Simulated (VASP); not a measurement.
A cell of GdN (rock salt) near equilibrium:

```xyz
2
Lattice="0.0000 2.4900 2.4900 2.4900 0.0000 2.4900 2.4900 2.4900 0.0000" Properties=species:S:1:pos:R:3 pbc="T T T"
Gd     0.0000     0.0000     0.0000
N      2.4900     2.4900     2.4900
```

The numbers are results of PBE GGA, VASP's PBE PAW potentials (set 64) (plane waves; VASP 6.6.1), not measurements.

The 4f electrons are frozen in the core of the lanthanide potential, so 4f levels, which can set the real gap, and their magnetism are missing.

| run | ΔE (meV/atom) | σxx | σyy | σzz | largest shear component, with its sign (GPa) | largest force (eV/Å) |
|---|---|---|---|---|---|---|
| as it is | 0.0 | 0.04 | 0.04 | 0.04 | 0.00 | 0.000 |
| after one change | 1.3 | -0.74 | -0.74 | -2.97 | 0.00 | 0.000 |
Stress is in GPa, positive when the cell is compressed.

### Question
What was changed between the two runs?
A. atom 1 (Gd) moved by -0.075 Å along z
B. atom 2 (N) moved by 0.075 Å along x
C. uniaxial strain of +1.0 % along z
D. atom 1 (Gd) moved by 0.200 Å along x

### Answer
C, uniaxial strain of +1.0 % along z

The compound is GdN in the rock salt structure. The cell was not relaxed at this level.
